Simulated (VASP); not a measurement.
# Ti3AlC2 (P1) in VASP: single point with PBE

Aim: the single point of Ti3AlC2 with PBE.

All numbers are computed with VASP 6.6.1; they aren't measurements. Logs are shortened: lines on timing, memory, paths and dates and some standing lists are left out, and cuts for length are marked.

**1. The cell of the first run**

The typed cell holds 12 atoms: a = 3.074 Å, b = 3.089 Å, c = 18.824 Å, α = 90.12°, β = 90.94°, γ = 60.50°.

**2. Single point, PBE**

The input, INCAR:

```
SYSTEM = Ti3AlC2
PREC = Accurate
ENCUT = 600
EDIFF = 1E-6
ISMEAR = -1
SIGMA = 0.1
LREAL = .FALSE.
LASPH = .TRUE.
NELM = 120
ALGO = Normal
ISIF = 2
LWAVE = .FALSE.
LCHARG = .FALSE.
GGA = PE
NBANDS = 59
GGA_COMPAT = .FALSE.
```

The input, KPOINTS:

```
Automatic mesh
0
Gamma
  7 7 1
  0 0.5 0
```

The input, POSCAR:

```
Ti3AlC2
1.0
    1.5449180000      2.6575350000     -0.0253450000
   -1.5594410000      2.6659200000     -0.0031880000
   -0.1350930000     -0.1004400000     18.8229290000
Ti C Al
6 4 2
Direct
    0.9930780000      0.9577200000      0.9898930000
    0.0186890000      0.9969260000      0.5028110000
    0.2730380000      0.3954000000      0.1354480000
    0.6448390000      0.7157460000      0.6242760000
    0.3045110000      0.3390030000      0.3694450000
    0.6778030000      0.6896300000      0.8691810000
    0.3728680000      0.3931120000      0.5774270000
    0.6742010000      0.6451680000      0.0658240000
    0.4027500000      0.2921190000      0.9373390000
    0.6556540000      0.6440790000      0.4363800000
    0.9591410000      0.9957350000      0.2482550000
    0.9995120000      0.9886210000      0.7448880000
```

Potentials or basis: VASP PAW PBE potentials, release 64 (Ti_sv, C, Al).

Started as:

```bash
> cat potpaw_PBE.64/Ti_sv/POTCAR potpaw_PBE.64/C/POTCAR potpaw_PBE.64/Al/POTCAR > POTCAR
> mpirun -np 1 vasp_std > vasp.out
```

OUTCAR:

```text
SYSTEM = Ti3AlC2
   PREC = Accurate
   ENCUT = 600
   EDIFF = 1E-6
   ISMEAR = -1
   LREAL = .FALSE.
   LASPH = .TRUE.
   NELM = 120
   ISIF = 2
   GGA = PE

 ion  position               nearest neighbor table
   1  0.993  0.958  0.990-   9 1.85   9 2.07   8 2.22   9 2.23   8 2.30   8 2.34   6 2.74
   2  0.019  0.997  0.503-  10 2.14  10 2.14   7 2.14   7 2.26  10 2.27   7 2.43   4 2.81   4 2.89

   3  0.273  0.395  0.135-   8 2.06   8 2.20   8 2.42  11 2.68  11 2.79  11 2.87
   4  0.645  0.716  0.624-   7 1.81   7 2.03   7 2.16  12 2.81   2 2.81  12 2.88   2 2.89  12 2.99

   5  0.305  0.339  0.369-  10 2.14  10 2.16  10 2.25  11 2.87  11 2.90  11 2.91
   6  0.678  0.690  0.869-   9 2.07   9 2.22   9 2.31   1 2.74  12 2.88  12 2.94  12 3.01
   7  0.373  0.393  0.577-   4 1.81   4 2.03   2 2.14   4 2.16   2 2.26   2 2.43
   8  0.674  0.645  0.066-   3 2.06   3 2.20   1 2.22   1 2.30   1 2.34   3 2.42
   9  0.403  0.292  0.937-   1 1.85   1 2.07   6 2.07   6 2.22   1 2.23   6 2.31
  10  0.656  0.644  0.436-   2 2.14   2 2.14   5 2.14   5 2.16   5 2.25   2 2.27
  11  0.959  0.996  0.248-   3 2.68   3 2.79   3 2.87   5 2.87   5 2.90   5 2.91
  12  1.000  0.989  0.745-   4 2.81   6 2.88   4 2.88   6 2.94   4 2.99   6 3.01

  LATTYP: Found a triclinic cell.
 ALAT       =     3.0740699849
 B/A-ratio  =     1.0047027228
 C/A-ratio  =     6.1233744963
 COS(alpha) =     0.0020142431
 COS(beta)  =     0.0164640520
 COS(gamma) =     0.4924665437

  Lattice vectors:

 A1 = (  -1.5449180000,  -2.6575350000,   0.0253450000)
 A2 = (   1.5594410000,  -2.6659200000,   0.0031880000)
 A3 = (  -0.1350930000,  -0.1004400000,  18.8229290000)

Analysis of symmetry for initial positions (statically):
=====================================================================
 Subroutine PRICEL returns:
 Original cell was already a primitive cell.

 Routine SETGRP: Setting up the symmetry group for a
 triclinic supercell.

 Subroutine GETGRP returns: Found  1 space group operations
 (whereof  1 operations were pure point group operations)
 out of a pool of  2 trial point group operations.

The static configuration has the point symmetry C_1 .

Analysis of symmetry for dynamics (positions and initial velocities):
=====================================================================
 Subroutine PRICEL returns:
 Original cell was already a primitive cell.

 Routine SETGRP: Setting up the symmetry group for a
 triclinic supercell.

 Subroutine GETGRP returns: Found  1 space group operations
 (whereof  1 operations were pure point group operations)
 out of a pool of  2 trial point group operations.

The dynamic configuration has the point symmetry C_1 .

 Subroutine INISYM returns: Found  1 space group operations
 (whereof  1 operations are pure point group operations),
 and found     1 'primitive' translations

----------------------------------------------------------------------------------------

                                     Primitive cell

  volume of cell :     155.5195

  direct lattice vectors                    reciprocal lattice vectors
     1.544918000  2.657535000 -0.025345000     0.322661220  0.188745997  0.003322911
    -1.559441000  2.665920000 -0.003188000    -0.321632051  0.186963455 -0.001310722
    -0.135093000 -0.100440000 18.822929000     0.000379988  0.000285811  0.053130947

  length of vectors
     3.074069985  3.088526484 18.823681745     0.373826639  0.372027187  0.053133074

  position of ions in fractional coordinates (direct lattice)
     0.993078000  0.957720000  0.989893000
     0.018689000  0.996926000  0.502811000
     0.273038000  0.395400000  0.135448000
     0.644839000  0.715746000  0.624276000
     0.304511000  0.339003000  0.369445000
     0.677803000  0.689630000  0.869181000
     0.372868000  0.393112000  0.577427000
     0.674201000  0.645168000  0.065824000
     0.402750000  0.292119000  0.937339000
     0.655654000  0.644079000  0.436380000
     0.959141000  0.995735000  0.248255000
     0.999512000  0.988621000  0.744888000

  ion indices of the primitive-cell ions
   primitive index   ion index
                 1           1
                 2           2
                 3           3
                 4           4
                 5           5
                 6           6
                 7           7
                 8           8
                 9           9
                10          10
                11          11
                12          12

----------------------------------------------------------------------------------------

 KPOINTS: Automatic mesh

Automatic generation of k-mesh.
 Grid dimensions read from file:
 generate k-points for:    7    7    1

 Generating k-lattice:

  Cartesian coordinates                     Fractional coordinates (reciprocal lattice)
     0.046094460  0.026963714  0.000474702     0.142857143 -0.000000000  0.000000000
    -0.045947436  0.026709065 -0.000187246     0.000000000  0.142857143 -0.000000000
     0.000379988  0.000285811  0.053130947    -0.000000000 -0.000000000  1.000000000

  Length of vectors
     0.053403806  0.053146741  0.053133074

  Shift w.r.t. Gamma in fractional coordinates (k-lattice)
     0.000000000  0.500000000  0.000000000

 Subroutine IBZKPT returns following result:
 ===========================================

 Found     25 irreducible k-points:

 Following reciprocal coordinates:
            Coordinates               Weight
 -0.000000  0.071429  0.000000      2.000000
  0.142857  0.071429  0.000000      2.000000
  0.285714  0.071429 -0.000000      2.000000
  0.428571  0.071429 -0.000000      2.000000
 -0.428571  0.071429  0.000000      2.000000
 -0.285714  0.071429  0.000000      2.000000
[... 16 lines left out ...]
  0.142857  0.500000  0.000000      2.000000
  0.285714  0.500000  0.000000      2.000000
   k-points           NKPTS =     25   k-points in BZ     NKDIM =     25   number of bands    NBANDS=     59
   number of dos      NEDOS =    301   number of ions     NIONS =     12
   total plane-waves  NPLWV = 117600
   dimension x,y,z NGX =    28 NGY =   28 NGZ =  150
   dimension x,y,z NGXF=    56 NGYF=   56 NGZF=  300
   ions per type =               6   4   2
   NGX,Y,Z   is equivalent  to a cutoff of  15.14, 15.07, 13.25 a.u.
   NGXF,Y,Z  is equivalent  to a cutoff of  30.28, 30.14, 26.50 a.u.
 SYSTEM =  Ti3AlC2
   PREC   = accura    normal or accurate (medium, high low for compatibility)
   ISTART =      0    job   : 0-new  1-cont  2-samecut
   ICHARG =      2    charge: 1-file 2-atom 10-const
   ISPIN  =      1    spin polarized calculation?
   LNONCOLLINEAR =      F non collinear calculations
   LSORBIT =      F    spin-orbit coupling
   LASPH  =      T    aspherical Exc in radial PAW
   ENCUT  =  600.0 eV  44.10 Ry    6.64 a.u.   6.14  6.17 37.60*2*pi/ulx,y,z
   NELM   =    120;   NELMIN=  2; NELMDL= -5     # of ELM steps
   EDIFF  = 0.1E-05   stopping-criterion for ELM
   LREAL  =      F    real-space projection
   EDIFFG = 0.1E-04   stopping-criterion for IOM
   NSW    =      0    number of steps for IOM
   IBRION =     -1    ionic relax: 0-MD 1-quasi-New 2-CG
   NFREE  =      0    steps in history (QN), initial steepest desc. (CG)
   ISIF   =      2    stress and relaxation
   ISYM   =      2    0-nonsym 1-usesym 2-fastsym
   POTIM  = 0.5000    time-step for ionic-motion
   TEBEG  =    0.0;   TEEND  =   0.0 temperature during run
   PSTRESS=    0.0 pullay stress
   NELECT =      94.0000    total number of electrons
   NUPDOWN=      -1.0000    fix difference up-down
   EMIN   =  10.00;   EMAX   =-10.00  energy-range for DOS
   EFERMI =   0.00;   METHOD = LEGACY
   ISMEAR =    -1;   SIGMA  =   0.10  broadening in eV -4-tet -1-fermi 0-gaus
   EFERMI_NEDOS =   21; number of points for ismear=-14 and -15
   IALGO  =     38    algorithm
   IMIX   =      4    mixing-type and parameters
     AMIX     =   0.40;   BMIX     =  1.00
     AMIX_MAG =   1.60;   BMIX_MAG =  1.00
  volume/ion in A,a.u.               =      12.96        87.46
  Fermi-wavevector in a.u.,A,eV,Ry     =   1.384169  2.615701 26.067735  1.915924
  Thomas-Fermi vector in A             =   2.508699
   LORBIT       =      0    0 simple, 1 ext, 2 COOP (PROOUT), +10 PAW based schemes
   GGA     = PE    functional components
   LHFCALC =     F    Hartree Fock is set to
   AEXX    =    0.0000 exact exchange contribution
   IVDW    =     0    specifies the selected vdW correction
   LEPSILON=     F    determine dielectric tensor
   LRPA    =     F    only Hartree local field effects (RPA)
 non-spin polarized calculation
  energy-cutoff  :      600.00
  volume of cell :      155.52
 maximum number of plane-waves:      5216
 NGX is ok and might be reduce to    28
   NGX = 13   NGY = 13   NGZ = 75

 number of electron      93.9999998 magnetization

 Free energy of the ion-electron system (eV)
  ---------------------------------------------------
  ext. energy  EPLUGINS =         0.00000000
  ---------------------------------------------------
  free energy    TOTEN  =       -98.04150447 eV

  energy without entropy =      -97.88404225  energy(sigma->0) =      -97.96277336

 E-fermi :   8.1389     XC(G=0): -11.6131

 val. band max:        8.1252281301   @ k =   0.4286   0.2143  -0.0000
 cond. band min:       8.1432642747   @ k =  -0.4286   0.3571   0.0000
 fundamental gap:      0.0180361446
 Fermi energy:         8.1388617473

 k-point     1 :      -0.0000    0.0714    0.0000
  band No.  band energies     occupation
      1     -48.6008      2.00000
      2     -48.5634      2.00000
      3     -48.5571      2.00000
      4     -48.4828      2.00000
      5     -48.2403      2.00000
      6     -48.2245      2.00000
[... 1477 lines left out ...]
     58      10.9113      0.00000
     59      11.0895      0.00000

 [... further k-points ...]

------------------------ aborting loop because EDIFF is reached ----------------------------------------

  FORCE on cell =-STRESS in cart. coord.  units (eV):
  Direction    XX          YY          ZZ          XY          YZ          ZX
  --------------------------------------------------------------------------------------
  -------------------------------------------------------------------------------------
  Total        0.1041793      3.0248922     -0.5910586      0.7134002      5.2647907      3.2096376
  in kB        1.0732659     31.1627451     -6.0891451      7.3495213     54.2384058     33.0660112
  external PRESSURE =       8.7156220 kB  Pullay stress =       0.0000000 kB

 VOLUME and BASIS-vectors are now :
 -----------------------------------------------------------------------------
  energy-cutoff  :      600.00
  volume of cell :      155.52
      direct lattice vectors                 reciprocal lattice vectors
     1.544918000  2.657535000 -0.025345000     0.322661220  0.188745997  0.003322911
    -1.559441000  2.665920000 -0.003188000    -0.321632051  0.186963455 -0.001310722
    -0.135093000 -0.100440000 18.822929000     0.000379988  0.000285811  0.053130947

 POSITION                                       TOTAL-FORCE (eV/Angst)
 -----------------------------------------------------------------------------------
     -0.09301      5.09292     18.60446         1.997087      2.580400      5.019578
     -1.59370      2.65689      9.46072        -0.615491     -0.050583     -1.344398
     -0.21308      1.76611      2.54135         0.988465     -0.089281     -3.522874
     -0.20428      3.55910     11.73208         1.055902      3.083265      3.006636
     -0.10812      1.67590      6.94524         0.286707     -0.176176      1.916085
     -0.14571      3.55248     16.34115         1.017657     -0.718563     -0.161740
     -0.11499      1.98092     10.85816        -0.315746     -4.138967     -2.717863
      0.02659      3.50507      1.21986        -0.627333     -0.205292      1.557600
      0.04005      1.75494     17.63233        -3.153932     -1.907715     -3.969742
     -0.05042      3.41566      8.19528        -0.331445      1.056547     -1.237052
     -0.10453      5.17857      4.64540        -0.200959      0.244782      0.843197
     -0.09816      5.21701     13.99249        -0.100913      0.321584      0.610574
 -----------------------------------------------------------------------------------
    total drift:                                0.000233      0.000304      0.000889

  FREE ENERGIE OF THE ION-ELECTRON SYSTEM (eV)
  ---------------------------------------------------
  free  energy   TOTEN  =       -98.0415044710 eV

  energy  without entropy=      -97.8840422464  energy(sigma->0) =      -97.96277336
```

Run time: 15 min. Hardware: 1 thread of Oxide Virtual Turin-like, shared host; peak memory 0.43 GiB.

Results:

| Item | Value |
| --- | --- |
| Free energy | -98.0415 eV |
| Pressure | 0.9 GPa |
| Largest force | 5.987 eV/Å |
| Band gap on the k mesh | zero (bands 47 and 48 overlap by 1.26 eV) |

Forces on the atoms (eV/Å):
```
Ti   1.997  2.580  5.020
Ti  -0.615 -0.051 -1.344
Ti   0.988 -0.089 -3.523
Ti   1.056  3.083  3.007
Ti   0.287 -0.176  1.916
Ti   1.018 -0.719 -0.162
C   -0.316 -4.139 -2.718
C   -0.627 -0.205  1.558
C   -3.154 -1.908 -3.970
C   -0.331  1.057 -1.237
Al  -0.201  0.245  0.843
Al  -0.101  0.322  0.611
```

Caveat: forces of over 1 eV/Å act on the atoms, so gaps and moduli don't describe the material at rest.
